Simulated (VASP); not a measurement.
# LiMg15O16 (a cell with a defect) in VASP: single point with PBE

Aim: the single point of LiMg15O16 (a cell with a defect) with PBE.

Everything below comes from runs of VASP 6.6.1. Logs are shortened: lines on timing, memory, paths and dates and some standing lists are left out, and cuts for length are marked.

## 1. The cell of the first run

The cell holds a defect, 32 atoms: a = 7.304 Å, b = 7.304 Å, c = 7.304 Å, α = 109.47°, β = 109.47°, γ = 109.47°.

## 2. Single point, PBE

INCAR

```
SYSTEM = LiMg15O16
ALGO = Normal
EDIFF = 1E-6
ENCUT = 520
GGA = PE
ISIF = 2
ISMEAR = 0
LASPH = .TRUE.
LCHARG = .TRUE.
LELF = .TRUE.
LREAL = Auto
LUSENCCL = .FALSE.
LVHAR = .TRUE.
LWAVE = .FALSE.
NBANDS = 86
NELECT = 130.0
NELM = 80
PREC = Accurate
SIGMA = 0.01
```

KPOINTS

```
k-points
0
G
  2 2 2
  0 0 0
```

POSCAR

```
LiMg15O16
1.0
   -4.2170000000      4.2170000000      4.2170000000
    4.2170000000     -4.2170000000      4.2170000000
    4.2170000000      4.2170000000     -4.2170000000
Li Mg O
1 15 16
Direct
    0.0000000000      0.0000000000      0.0000000000
    0.2474134808      0.2474134808      0.4948269616
    0.5000000000      0.5000000000      0.0000000000
    0.7525865192      0.7525865192      0.5051730384
    0.2474134808      0.4948269616      0.2474134808
    0.5051730384      0.7525865192      0.7525865192
    0.7525865192      0.0000000000      0.2474134808
    0.0000000000      0.2474134808      0.7525865192
    0.5000000000      0.0000000000      0.5000000000
    0.7525865192      0.2474134808      0.0000000000
    0.0000000000      0.5000000000      0.5000000000
    0.2474134808      0.7525865192      0.0000000000
    0.7525865192      0.5051730384      0.7525865192
    0.0000000000      0.7525865192      0.2474134808
    0.2474134808      0.0000000000      0.7525865192
    0.4948269616      0.2474134808      0.2474134808
    0.5000000000      0.5000000000      0.5000000000
    0.7445800116      0.7445800116      0.0000000000
    0.0000000000      0.0000000000      0.5000000000
    0.2554199884      0.2554199884      0.0000000000
    0.7445800116      0.0000000000      0.7445800116
    0.0000000000      0.2554199884      0.2554199884
    0.2500000000      0.5000000000      0.7500000000
    0.5000000000      0.7500000000      0.2500000000
    0.0000000000      0.5000000000      0.0000000000
    0.2500000000      0.7500000000      0.5000000000
    0.5000000000      0.0000000000      0.0000000000
    0.7500000000      0.2500000000      0.5000000000
    0.2554199884      0.0000000000      0.2554199884
    0.5000000000      0.2500000000      0.7500000000
    0.7500000000      0.5000000000      0.2500000000
    0.0000000000      0.7445800116      0.7445800116
```

Potentials or basis: VASP PAW PBE potentials, release 64 (Li_sv, Mg, O).

On the command line:

```console
$ cat potpaw_PBE.64/Li_sv/POTCAR potpaw_PBE.64/Mg/POTCAR potpaw_PBE.64/O/POTCAR > POTCAR
$ mpirun -np 1 vasp_std > vasp.out
```

OUTCAR:

```text
SYSTEM = LiMg15O16
   EDIFF = 1E-6
   ENCUT = 520
   GGA = PE
   ISIF = 2
   ISMEAR = 0
   LASPH = .TRUE.
   LREAL = Auto
   NELECT = 130.0
   NELM = 80
   PREC = Accurate

 ion  position               nearest neighbor table
   1  0.000  0.000  0.000-  18 2.15  20 2.15  21 2.15  22 2.15  29 2.15  32 2.15  10 2.95  12 2.95
                            13 2.95  14 2.95  15 2.95  16 2.95   2 2.95   4 2.95   5 2.95   6 2.95
   2  0.247  0.247  0.495-  22 2.09  29 2.09  17 2.11  19 2.11  23 2.13  30 2.13   5 2.95   7 2.95
                            14 2.95  16 2.95   1 2.95   9 2.98  11 2.98   3 3.01  15 3.01  13 3.01
   3  0.500  0.500  0.000-  18 2.06  20 2.06  23 2.11  24 2.11  30 2.11  31 2.11   5 2.98   6 2.98
                             7 2.98  13 2.98  14 2.98  16 2.98  15 2.98   8 2.98  12 3.01   2 3.01
   4  0.753  0.753  0.505-  21 2.09  32 2.09  17 2.11  19 2.11  31 2.13  24 2.13   6 2.95   8 2.95
                            13 2.95  15 2.95   1 2.95   9 2.98  11 2.98   3 3.01   7 3.01  14 3.01
   5  0.247  0.495  0.247-  20 2.09  22 2.09  25 2.11  17 2.11  24 2.13  26 2.13   2 2.95   8 2.95
                            10 2.95  16 2.95   1 2.95  11 2.98   3 2.98   9 3.01  14 3.01   4 3.01
   6  0.505  0.753  0.753-  18 2.09  21 2.09  27 2.11  17 2.11  26 2.13  23 2.13   4 2.95   7 2.95
                            10 2.95  13 2.95   1 2.95   3 2.98   9 2.98  11 3.01  15 3.01   5 3.01
   7  0.753  0.000  0.247-  18 2.09  22 2.09  19 2.11  27 2.11  24 2.13  28 2.13   2 2.95   6 2.95
                            10 2.95  14 2.95   1 2.95  11 2.98   3 2.98   9 3.01   8 3.01  16 3.01
   8  0.000  0.247  0.753-  20 2.09  21 2.09  19 2.11  25 2.11  23 2.13  28 2.13   4 2.95   5 2.95
                            10 2.95  15 2.95   1 2.95   3 2.98   9 2.98  11 3.01  13 3.01   2 3.01
   9  0.500  0.000  0.500-  21 2.06  29 2.06  26 2.11  28 2.11  24 2.11  30 2.11   2 2.98   4 2.98
[... 17 lines left out ...]
  19  0.000  0.000  0.500-   7 2.11   8 2.11  14 2.11  15 2.11   2 2.11   4 2.11
  20  0.255  0.255  0.000-   3 2.06   5 2.09   8 2.09  15 2.09  16 2.09   1 2.15
  21  0.745  0.000  0.745-   9 2.06   6 2.09   8 2.09   4 2.09  10 2.09   1 2.15
  22  0.000  0.255  0.255-  11 2.06   5 2.09   7 2.09  10 2.09   2 2.09   1 2.15
[... 8 lines left out ...]
  31  0.750  0.500  0.250-   3 2.11  11 2.11  10 2.13   4 2.13  14 2.13  16 2.13
  32  0.000  0.745  0.745-  11 2.06   4 2.09  12 2.09  13 2.09  15 2.09   1 2.15

  LATTYP: Found a body centered cubic cell.
 ALAT       =     8.4340000000

  Lattice vectors:

 A1 = (  -4.2170000000,   4.2170000000,   4.2170000000)
 A2 = (   4.2170000000,  -4.2170000000,   4.2170000000)
 A3 = (   4.2170000000,   4.2170000000,  -4.2170000000)

Analysis of symmetry for initial positions (statically):
=====================================================================
 Subroutine PRICEL returns:
 Original cell was already a primitive cell.

 Routine SETGRP: Setting up the symmetry group for a
 body centered cubic supercell.

 Subroutine GETGRP returns: Found 48 space group operations
 (whereof 48 operations were pure point group operations)
 out of a pool of 48 trial point group operations.

The static configuration has the point symmetry O_h .

Analysis of symmetry for dynamics (positions and initial velocities):
=====================================================================
 Subroutine PRICEL returns:
 Original cell was already a primitive cell.

 Routine SETGRP: Setting up the symmetry group for a
 body centered cubic supercell.

 Subroutine GETGRP returns: Found 48 space group operations
 (whereof 48 operations were pure point group operations)
 out of a pool of 48 trial point group operations.

The dynamic configuration has the point symmetry O_h .

 Subroutine INISYM returns: Found 48 space group operations
 (whereof 48 operations are pure point group operations),
 and found     1 'primitive' translations

----------------------------------------------------------------------------------------

                                     Primitive cell

  volume of cell :     299.9651

  direct lattice vectors                    reciprocal lattice vectors
    -4.217000000  4.217000000  4.217000000     0.000000000  0.118567702  0.118567702
     4.217000000 -4.217000000  4.217000000     0.118567702  0.000000000  0.118567702
     4.217000000  4.217000000 -4.217000000     0.118567702  0.118567702  0.000000000

  length of vectors
     7.304058256  7.304058256  7.304058256     0.167680052  0.167680052  0.167680052

  position of ions in fractional coordinates (direct lattice)
     0.000000000  0.000000000  0.000000000
     0.247413481  0.247413481  0.494826962
     0.500000000  0.500000000  0.000000000
     0.752586519  0.752586519  0.505173038
     0.247413481  0.494826962  0.247413481
     0.505173038  0.752586519  0.752586519
[... 24 lines left out ...]
     0.750000000  0.500000000  0.250000000
     0.000000000  0.744580012  0.744580012

  ion indices of the primitive-cell ions
   primitive index   ion index
                 1           1
                 2           2
                 3           3
                 4           4
                 5           5
                 6           6
[... 24 lines left out ...]
                31          31
                32          32

----------------------------------------------------------------------------------------

 KPOINTS: k-points

Automatic generation of k-mesh.
 Grid dimensions read from file:
 generate k-points for:    2    2    2

 Generating k-lattice:

  Cartesian coordinates                     Fractional coordinates (reciprocal lattice)
     0.000000000  0.059283851  0.059283851     0.500000000  0.000000000  0.000000000
     0.059283851  0.000000000  0.059283851     0.000000000  0.500000000  0.000000000
     0.059283851  0.059283851  0.000000000     0.000000000  0.000000000  0.500000000

  Length of vectors
     0.083840026  0.083840026  0.083840026

  Shift w.r.t. Gamma in fractional coordinates (k-lattice)
     0.000000000  0.000000000  0.000000000

 Subroutine IBZKPT returns following result:
 ===========================================

 Found      3 irreducible k-points:

 Following reciprocal coordinates:
            Coordinates               Weight
  0.000000  0.000000  0.000000      1.000000
  0.500000  0.000000  0.000000      6.000000
  0.500000  0.500000  0.500000      1.000000
   k-points           NKPTS =      3   k-points in BZ     NKDIM =      3   number of bands    NBANDS=     86
   number of dos      NEDOS =    301   number of ions     NIONS =     32
   total plane-waves  NPLWV = 157464
   dimension x,y,z NGX =    54 NGY =   54 NGZ =   54
   dimension x,y,z NGXF=   108 NGYF=  108 NGZF=  108
   ions per type =               1  15  16
   NGX,Y,Z   is equivalent  to a cutoff of  12.29, 12.29, 12.29 a.u.
   NGXF,Y,Z  is equivalent  to a cutoff of  24.58, 24.58, 24.58 a.u.
 SYSTEM =  LiMg15O16
   PREC   = accura    normal or accurate (medium, high low for compatibility)
   ISTART =      0    job   : 0-new  1-cont  2-samecut
   ICHARG =      2    charge: 1-file 2-atom 10-const
   ISPIN  =      1    spin polarized calculation?
   LNONCOLLINEAR =      F non collinear calculations
   LSORBIT =      F    spin-orbit coupling
   LASPH  =      T    aspherical Exc in radial PAW
   ENCUT  =  520.0 eV  38.22 Ry    6.18 a.u.  13.58 13.58 13.58*2*pi/ulx,y,z
   NELM   =     80;   NELMIN=  2; NELMDL= -5     # of ELM steps
   EDIFF  = 0.1E-05   stopping-criterion for ELM
   LREAL  =      T    real-space projection
   EDIFFG = 0.1E-04   stopping-criterion for IOM
   NSW    =      0    number of steps for IOM
   IBRION =     -1    ionic relax: 0-MD 1-quasi-New 2-CG
   NFREE  =      0    steps in history (QN), initial steepest desc. (CG)
   ISIF   =      2    stress and relaxation
   ISYM   =      2    0-nonsym 1-usesym 2-fastsym
   POTIM  = 0.5000    time-step for ionic-motion
   TEBEG  =    0.0;   TEEND  =   0.0 temperature during run
   PSTRESS=    0.0 pullay stress
   NELECT =     130.0000    total number of electrons
   NUPDOWN=      -1.0000    fix difference up-down
   EMIN   =  10.00;   EMAX   =-10.00  energy-range for DOS
   EFERMI =   0.00;   METHOD = LEGACY
   ISMEAR =     0;   SIGMA  =   0.01  broadening in eV -4-tet -1-fermi 0-gaus
   EFERMI_NEDOS =   21; number of points for ismear=-14 and -15
   IALGO  =     38    algorithm
   IMIX   =      4    mixing-type and parameters
     AMIX     =   0.40;   BMIX     =  1.00
     AMIX_MAG =   1.60;   BMIX_MAG =  1.00
  volume/ion in A,a.u.               =       9.37        63.26
  Fermi-wavevector in a.u.,A,eV,Ry     =   1.238889  2.341160 20.882843  1.534846
  Thomas-Fermi vector in A             =   2.373395
   LORBIT       =      0    0 simple, 1 ext, 2 COOP (PROOUT), +10 PAW based schemes
   GGA     = PE    functional components
   LHFCALC =     F    Hartree Fock is set to
   AEXX    =    0.0000 exact exchange contribution
   IVDW    =     0    specifies the selected vdW correction
   LEPSILON=     F    determine dielectric tensor
   LRPA    =     F    only Hartree local field effects (RPA)
 non-spin polarized calculation
 Gauss-broadening in eV      SIGMA  =   0.01
  energy-cutoff  :      520.00
  volume of cell :      299.97
 maximum number of plane-waves:      8128
   NGX = 27   NGY = 27   NGZ = 27

 number of electron     130.0000021 magnetization

 Free energy of the ion-electron system (eV)
  ---------------------------------------------------
  ext. energy  EPLUGINS =         0.00000000
  ---------------------------------------------------
  free energy    TOTEN  =      -184.69074843 eV

  energy without entropy =     -184.69074843  energy(sigma->0) =     -184.69074843

 E-fermi :   3.2099     XC(G=0): -11.0199

 val. band max:        3.0779425353   @ k =   0.0000   0.0000   0.0000
 cond. band min:       7.8096134513   @ k =   0.0000   0.0000   0.0000
 fundamental gap:      4.7316709161
 Fermi energy:         3.2098655357

 k-point     1 :       0.0000    0.0000    0.0000
  band No.  band energies     occupation
      1     -39.6426      2.00000
      2     -14.2036      2.00000
      3     -13.2185      2.00000
      4     -13.2185      2.00000
      5     -13.2185      2.00000
      6     -13.0119      2.00000
[... 229 lines left out ...]
     76      14.0662      0.00000
     77      14.0662      0.00000
 [bands above 77 left out]

------------------------ aborting loop because EDIFF is reached ----------------------------------------

  FORCE on cell =-STRESS in cart. coord.  units (eV):
  Direction    XX          YY          ZZ          XY          YZ          ZX
  --------------------------------------------------------------------------------------
  -------------------------------------------------------------------------------------
  Total       12.5312332     12.5312332     12.5312332     -0.0000000     -0.0000000     -0.0000000
  in kB       66.9319690     66.9319690     66.9319690     -0.0000000     -0.0000000     -0.0000000
  external PRESSURE =      66.9319690 kB  Pullay stress =       0.0000000 kB

 VOLUME and BASIS-vectors are now :
 -----------------------------------------------------------------------------
  energy-cutoff  :      520.00
  volume of cell :      299.97
      direct lattice vectors                 reciprocal lattice vectors
    -4.217000000  4.217000000  4.217000000     0.000000000  0.118567702  0.118567702
     4.217000000 -4.217000000  4.217000000     0.118567702  0.000000000  0.118567702
     4.217000000  4.217000000 -4.217000000     0.118567702  0.118567702  0.000000000

 POSITION                                       TOTAL-FORCE (eV/Angst)
 -----------------------------------------------------------------------------------
      0.00000      0.00000      0.00000         0.000000      0.000000      0.000000
      2.08669      2.08669      0.00000        -0.010123     -0.010123      0.000000
      0.00000      0.00000      4.21700         0.000000      0.000000      0.000000
      2.13031      2.13031      4.21700         0.010123      0.010123     -0.000000
      2.08669      0.00000      2.08669        -0.010123      0.000000     -0.010123
      4.21700      2.13031      2.13031        -0.000000      0.010123      0.010123
[... 24 lines left out ...]
     -0.00000      2.10850      4.21700         0.000000      0.000000      0.000000
      6.27979      0.00000      0.00000         0.003363      0.000000      0.000000
 -----------------------------------------------------------------------------------
    total drift:                                0.000000      0.000000     -0.000000

  FREE ENERGIE OF THE ION-ELECTRON SYSTEM (eV)
  ---------------------------------------------------
  free  energy   TOTEN  =      -184.6907484268 eV

  energy  without entropy=     -184.6907484268  energy(sigma->0) =     -184.69074843
```

Run time: 59 s. Hardware: 1 × NVIDIA H100 80GB with 1 thread of AMD EPYC 7R13 (Zen 3), shared host; peak memory 1.4 GiB.

Results:

```yaml
Free_energy: -184.6907 eV
Largest_force: 0.014 eV/Å
```

Forces in eV/Å, atoms in the order of the input:
```
Li   0.000  0.000  0.000
Mg  -0.010 -0.010  0.000
Mg   0.000  0.000  0.000
Mg   0.010  0.010  0.000
Mg  -0.010  0.000 -0.010
Mg   0.000  0.010  0.010
Mg  -0.010  0.000  0.010
Mg   0.000  0.010 -0.010
Mg   0.000  0.000  0.000
Mg  -0.010  0.010  0.000
Mg   0.000  0.000  0.000
Mg   0.010 -0.010  0.000
Mg   0.010  0.000  0.010
Mg   0.000 -0.010  0.010
Mg   0.010  0.000 -0.010
Mg   0.000 -0.010 -0.010
O    0.000  0.000  0.000
O    0.000  0.000  0.003
O    0.000  0.000  0.000
O    0.000  0.000 -0.003
O    0.000  0.003  0.000
O   -0.003  0.000  0.000
O    0.000  0.000  0.000
O    0.000  0.000  0.000
O    0.000  0.000  0.000
O    0.000  0.000  0.000
O    0.000  0.000  0.000
O    0.000  0.000  0.000
O    0.000 -0.003  0.000
O    0.000  0.000  0.000
O    0.000  0.000  0.000
O    0.003  0.000  0.000
```

Caveat: the k points lie up to 0.53 Å⁻¹ apart; the cell carries a net charge on a neutralising background, which shifts energy and pressure; the cell is charged against a uniform background, so pressure and absolute levels hang on convention; the cutoff is under 1.25 times the usual one of these potentials, so pressure, stress and relaxed cells hold a basis-set (Pulay) error.
